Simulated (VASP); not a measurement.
These are LDA (Ceperley-Alder, Perdew-Zunger), VASP's LDA PAW potentials (set 64) (plane waves; VASP) values and carry that method's errors.

A VASP calculation is set up with these files.

File POSCAR:
```
SiO2
1.0
  2.3566220841  -4.0817892917   0.0000000000
  2.3566220841   4.0817892917   0.0000000000
  0.0000000000   0.0000000000   5.2206326949
Si O
3 6
Cartesian
  1.0937441153   1.8944204282   1.7402091581
  2.5257559376  -0.0000000000   0.0000000000
  1.0937441153  -1.8944204282   3.4804235368
  1.6201060893   0.5490012520   1.1523359580
  3.4277421054   1.1285524417   4.6327594949
  2.0220180576  -2.4042355989   2.3280823581
  3.4277421054  -1.1285524417   0.5878732000
  1.6201060893  -0.5490012520   4.0682967369
  2.0220180576   2.4042355989   2.8925503368
```

INCAR:
```
SYSTEM = SiO2
PREC = Accurate
ENCUT = 620
EDIFF = 1E-6
NELM = 100
ALGO = Normal
LREAL = .FALSE.
LASPH = .TRUE.
ISMEAR = 0
SIGMA = 0.05
LWAVE = .FALSE.
LCHARG = .FALSE.
IBRION = 2
ISIF = 4
NSW = 40
EDIFFG = -0.005
```

### KPOINTS
```
Automatic mesh
0
Gamma
6 6 5
0 0 0
```

POTCAR, in this order: Si O (LDA.64 set). Program: vasp_std.

The resulting files:

### OSZICAR
```
...
DAV:   3    -0.778040522308E+02    0.98218E-04   -0.12831E-04  1831   0.930E-02    0.443E-02
DAV:   4    -0.778040101656E+02    0.42065E-04   -0.16486E-04  1826   0.101E-01    0.789E-03
DAV:   5    -0.778040126320E+02   -0.24664E-05   -0.33263E-05  1831   0.398E-02    0.704E-03
DAV:   6    -0.778040124648E+02    0.16721E-06   -0.47354E-07  1153   0.504E-03
   9 F= -.77804012E+02 E0= -.77804012E+02  d E =-.208899E-02
       N       E                     dE             d eps       ncg     rms          rms(c)
DAV:   1    -0.778010460649E+02    0.29666E-02   -0.20539E+00  1566   0.102E+01    0.330E-01
DAV:   2    -0.778041550879E+02   -0.31090E-02   -0.38824E-02  1836   0.131E+00    0.150E-01
DAV:   3    -0.778037573643E+02    0.39772E-03   -0.51175E-04  1831   0.186E-01    0.883E-02
DAV:   4    -0.778035884333E+02    0.16893E-03   -0.65395E-04  1826   0.201E-01    0.154E-02
DAV:   5    -0.778035986287E+02   -0.10195E-04   -0.13092E-04  1831   0.789E-02    0.138E-02
DAV:   6    -0.778035978363E+02    0.79246E-06   -0.26517E-06  1194   0.124E-02
  10 F= -.77803598E+02 E0= -.77803598E+02  d E =-.167436E-02
       N       E                     dE             d eps       ncg     rms          rms(c)
DAV:   1    -0.778034303383E+02    0.16829E-03   -0.73428E-01  1566   0.609E+00    0.191E-01
DAV:   2    -0.778045567630E+02   -0.11264E-02   -0.14185E-02  1836   0.788E-01    0.913E-02
DAV:   3    -0.778044162814E+02    0.14048E-03   -0.18638E-04  1831   0.112E-01    0.543E-02
DAV:   4    -0.778043531538E+02    0.63128E-04   -0.24764E-04  1826   0.123E-01    0.101E-02
DAV:   5    -0.778043567218E+02   -0.35680E-05   -0.51185E-05  1831   0.493E-02    0.878E-03
DAV:   6    -0.778043566133E+02    0.10844E-06   -0.46490E-07  1153   0.460E-03
  11 F= -.77804357E+02 E0= -.77804357E+02  d E =-.243314E-02
       N       E                     dE             d eps       ncg     rms          rms(c)
DAV:   1    -0.778044491065E+02   -0.92385E-04   -0.36018E-02  1576   0.135E+00    0.679E-02
DAV:   2    -0.778044951855E+02   -0.46079E-04   -0.69881E-04  1836   0.178E-01    0.241E-02
DAV:   3    -0.778044837505E+02    0.11435E-04   -0.11913E-05  1831   0.293E-02    0.136E-02
DAV:   4    -0.778044796174E+02    0.41331E-05   -0.12546E-05  1831   0.280E-02    0.229E-03
DAV:   5    -0.778044797877E+02   -0.17029E-06   -0.23402E-06  1326   0.110E-02
  12 F= -.77804480E+02 E0= -.77804480E+02  d E =-.123174E-03
       N       E                     dE             d eps       ncg     rms          rms(c)
DAV:   1    -0.778044875145E+02   -0.78970E-05   -0.74763E-03  1586   0.617E-01    0.319E-02
DAV:   2    -0.778044970395E+02   -0.95250E-05   -0.14566E-04  1836   0.813E-02    0.108E-02
DAV:   3    -0.778044946101E+02    0.24294E-05   -0.23839E-06  1343   0.135E-02    0.595E-03
DAV:   4    -0.778044937763E+02    0.83379E-06   -0.28786E-06  1272   0.137E-02
  13 F= -.77804494E+02 E0= -.77804494E+02  d E =-.137163E-03
       N       E                     dE             d eps       ncg     rms          rms(c)
DAV:   1    -0.778045608192E+02   -0.66209E-04   -0.46836E-03  1576   0.487E-01    0.251E-02
DAV:   2    -0.778045593250E+02    0.14942E-05   -0.76340E-05  1816   0.601E-02    0.140E-02
DAV:   3    -0.778045550929E+02    0.42321E-05   -0.43810E-06  1796   0.176E-02    0.362E-03
DAV:   4    -0.778045548868E+02    0.20611E-06   -0.12020E-06  1108   0.822E-03
  14 F= -.77804555E+02 E0= -.77804555E+02  d E =-.611105E-04
       N       E                     dE             d eps       ncg     rms          rms(c)
DAV:   1    -0.778046892553E+02   -0.13416E-03   -0.41928E-02  1576   0.146E+00    0.748E-02
DAV:   2    -0.778046769896E+02    0.12266E-04   -0.68372E-04  1821   0.180E-01    0.418E-02
DAV:   3    -0.778046398227E+02    0.37167E-04   -0.38544E-05  1836   0.522E-02    0.110E-02
DAV:   4    -0.778046380530E+02    0.17696E-05   -0.11795E-05  1850   0.243E-02    0.370E-03
DAV:   5    -0.778046379712E+02    0.81888E-07   -0.54694E-07  1103   0.566E-03
  15 F= -.77804638E+02 E0= -.77804638E+02  d E =-.144195E-03
       N       E                     dE             d eps       ncg     rms          rms(c)
DAV:   1    -0.778046388452E+02   -0.79216E-06   -0.29848E-04  1661   0.124E-01    0.600E-03
DAV:   2    -0.778046388044E+02    0.40840E-07   -0.49361E-06  1714   0.153E-02
  16 F= -.77804639E+02 E0= -.77804639E+02  d E =-.145028E-03
       N       E                     dE             d eps       ncg     rms          rms(c)
DAV:   1    -0.778046386706E+02    0.17459E-06   -0.11763E-03  1581   0.244E-01    0.134E-02
DAV:   2    -0.778046378597E+02    0.81091E-06   -0.18428E-05  1821   0.296E-02    0.752E-03
DAV:   3    -0.778046366250E+02    0.12347E-05   -0.12304E-06  1138   0.971E-03    0.176E-03
DAV:   4    -0.778046366019E+02    0.23121E-07   -0.49269E-07   983   0.509E-03
  17 F= -.77804637E+02 E0= -.77804637E+02  d E =-.142826E-03
       N       E                     dE             d eps       ncg     rms          rms(c)
DAV:   1    -0.778046394285E+02   -0.28035E-05   -0.73200E-04  1576   0.193E-01    0.991E-03
DAV:   2    -0.778046391778E+02    0.25067E-06   -0.11666E-05  1816   0.236E-02    0.562E-03
DAV:   3    -0.778046385067E+02    0.67116E-06   -0.64191E-07   958   0.713E-03
  18 F= -.77804639E+02 E0= -.77804639E+02  d E =-.144730E-03
       N       E                     dE             d eps       ncg     rms          rms(c)
DAV:   1    -0.778046467424E+02   -0.75645E-05   -0.32477E-04  1576   0.128E-01    0.759E-03
DAV:   2    -0.778046463677E+02    0.37466E-06   -0.55543E-06  1764   0.163E-02
  19 F= -.77804646E+02 E0= -.77804646E+02  d E =-.786103E-05
       N       E                     dE             d eps       ncg     rms          rms(c)
DAV:   1    -0.778046713793E+02   -0.24637E-04   -0.28216E-03  1576   0.376E-01    0.232E-02
DAV:   2    -0.778046671814E+02    0.41980E-05   -0.46705E-05  1836   0.471E-02    0.131E-02
DAV:   3    -0.778046630316E+02    0.41498E-05   -0.51776E-06  1826   0.181E-02    0.234E-03
DAV:   4    -0.778046629753E+02    0.56311E-07   -0.84424E-07  1123   0.673E-03
  20 F= -.77804663E+02 E0= -.77804663E+02  d E =-.244686E-04
       N       E                     dE             d eps       ncg     rms          rms(c)
DAV:   1    -0.778047030840E+02   -0.40052E-04   -0.11499E-02  1576   0.760E-01    0.449E-02
DAV:   2    -0.778046894116E+02    0.13672E-04   -0.19491E-04  1836   0.960E-02    0.254E-02
DAV:   3    -0.778046738261E+02    0.15586E-04   -0.18746E-05  1831   0.345E-02    0.502E-03
DAV:   4    -0.778046735291E+02    0.29695E-06   -0.37137E-06  1675   0.134E-02
  21 F= -.77804674E+02 E0= -.77804674E+02  d E =-.350225E-04
       N       E                     dE             d eps       ncg     rms          rms(c)
DAV:   1    -0.778046804321E+02   -0.66060E-05   -0.33666E-03  1576   0.419E-01    0.340E-02
DAV:   2    -0.778046784657E+02    0.19664E-05   -0.89072E-05  1836   0.644E-02    0.132E-02
DAV:   3    -0.778046738629E+02    0.46028E-05   -0.40903E-06  1786   0.169E-02    0.606E-03
DAV:   4    -0.778046729922E+02    0.87068E-06   -0.31332E-06  1595   0.130E-02
  22 F= -.77804673E+02 E0= -.77804673E+02  d E =0.536951E-06
       N       E                     dE             d eps       ncg     rms          rms(c)
DAV:   1    -0.778046793001E+02   -0.54372E-05   -0.10058E-03  1581   0.229E-01    0.176E-02
DAV:   2    -0.778046787747E+02    0.52533E-06   -0.26049E-05  1836   0.350E-02    0.728E-03
DAV:   3    -0.778046774720E+02    0.13027E-05   -0.10814E-06  1178   0.901E-03    0.350E-03
DAV:   4    -0.778046772126E+02    0.25934E-06   -0.10957E-06  1073   0.788E-03
  23 F= -.77804677E+02 E0= -.77804677E+02  d E =-.368350E-05
```

### OUTCAR
```
------------------------ aborting loop because EDIFF is reached ----------------------------------------
  FORCE on cell =-STRESS in cart. coord.  units (eV):
  Direction    XX          YY          ZZ          XY          YZ          ZX
  --------------------------------------------------------------------------------------
  Total        2.5367650      2.5367653      2.5469296      0.0000000     -0.0000000      0.0000000
  in kB       40.4666413     40.4666455     40.6287884      0.0000000     -0.0000000      0.0000000
  external PRESSURE =      40.5206917 kB  Pullay stress =       0.0000000 kB
  volume of cell :      100.44
      direct lattice vectors                 reciprocal lattice vectors
     2.349560295 -4.069558016 -0.000000000     0.212805775 -0.122863465 -0.000000000
     2.349560295  4.069558016  0.000000000     0.212805775  0.122863465  0.000000000
     0.000000000 -0.000000000  5.252061773     0.000000000 -0.000000000  0.190401416
 POSITION                                       TOTAL-FORCE (eV/Angst)
 -----------------------------------------------------------------------------------
      3.40939     -2.23387      1.75069        -0.001003     -0.001737     -0.000000
      2.57946     -0.00000      0.00000         0.002006     -0.000000     -0.000000
      3.40939      2.23387      3.50138        -0.001003      0.001737     -0.000000
      1.64255      0.42985      1.24107         0.001542     -0.000721     -0.002601
      3.50558      1.20757      4.74245        -0.000146      0.001696     -0.002601
      1.90055     -2.43214      2.26030        -0.001396      0.000975      0.002601
      3.50558     -1.20757      0.50961        -0.000146     -0.001696      0.002601
      1.64255     -0.42985      4.01099         0.001542      0.000721      0.002601
      1.90055      2.43214      2.99176        -0.001396     -0.000975     -0.002601
 -----------------------------------------------------------------------------------
    total drift:                               -0.001376     -0.000309      0.000005
  FREE ENERGIE OF THE ION-ELECTRON SYSTEM (eV)
  ---------------------------------------------------
  free  energy   TOTEN  =       -77.8046772126 eV

  energy  without entropy=      -77.8046772126  energy(sigma->0) =      -77.80467721

 reached required accuracy - stopping structural energy minimisation
```
(Selected blocks of OUTCAR.)

### CONTCAR
```
SiO2
   1.00000000000000
     2.3495602948898640   -4.0695580155713236   -0.0000000000000000
     2.3495602948898640    4.0695580155713236    0.0000000000000000
     0.0000000000000000   -0.0000000000000000    5.2520617725666892
  Si              O
     3     6
Direct
     0.9999999999835227    0.4510769778037992    0.3333330000000032
     0.5489230222126782    0.5489230222126782    0.0000000000000000
     0.4510769778037992    0.9999999999835227    0.6666669999999968
     0.2967313840044056    0.4023572642423238    0.2363021780132857
     0.5976427358214268    0.8943741199292075    0.9029691780132826
     0.7032686159284703    0.1056258800741659    0.4303638219867136
     0.8943741199292075    0.5976427358214268    0.0970308219867174
     0.4023572642423238    0.2967313840044056    0.7636978219867142
     0.1056258800741659    0.7032686159284703    0.5696361780132865
```

### OUTCAR
```
 val. band max:        1.8845755234   @ k =   0.3333   0.3333   0.0000

 cond. band min:       8.0256810207   @ k =   0.0000   0.0000   0.0000


 Fermi energy:         2.1060997387

 k-point     1 :       0.0000    0.0000    0.0000
  band No.  band energies     occupation
      1     -17.5105      2.00000
      2     -15.7590      2.00000
      3     -15.7589      2.00000
      4     -15.0397      2.00000
      5     -15.0396      2.00000
      6     -14.9116      2.00000
      7      -6.0682      2.00000
      8      -6.0681      2.00000
      9      -3.6987      2.00000
     10      -3.4352      2.00000
     11      -3.2830      2.00000
     12      -3.2830      2.00000
     13      -1.2982      2.00000
     14      -1.2982      2.00000
     15      -0.7311      2.00000
     16      -0.5874      2.00000
     17       0.4305      2.00000
     18       0.4305      2.00000
     19       0.6333      2.00000
     20       0.7580      2.00000
     21       0.8263      2.00000
     22       0.8264      2.00000
     23       1.7090      2.00000
     24       1.7091      2.00000
     25       8.0257      0.00000
     26      10.9946      0.00000
     27      10.9947      0.00000
     28      12.3285      0.00000
     29      12.3285      0.00000

 k-point     2 :       0.1667    0.0000    0.0000
  band No.  band energies     occupation
      1     -17.4098      2.00000
      2     -15.8381      2.00000
      3     -15.7417      2.00000
      4     -15.0924      2.00000
      5     -15.0643      2.00000
      6     -14.9348      2.00000
      7      -6.1244      2.00000
      8      -5.9092      2.00000
      9      -3.6483      2.00000
     10      -3.4539      2.00000
     11      -3.3989      2.00000
     12      -3.1589      2.00000
     13      -1.4375      2.00000
     14      -1.2251      2.00000
     15      -0.7564      2.00000
     16      -0.4147      2.00000
     17       0.2485      2.00000
     18       0.4356      2.00000
     19       0.5899      2.00000
...
```

The compound is SiO2 in the quartz structure. This cell is one point of a volume scan, at 0.91 of the reference volume. Symmetry was kept, so distortions that lower it aren't found.
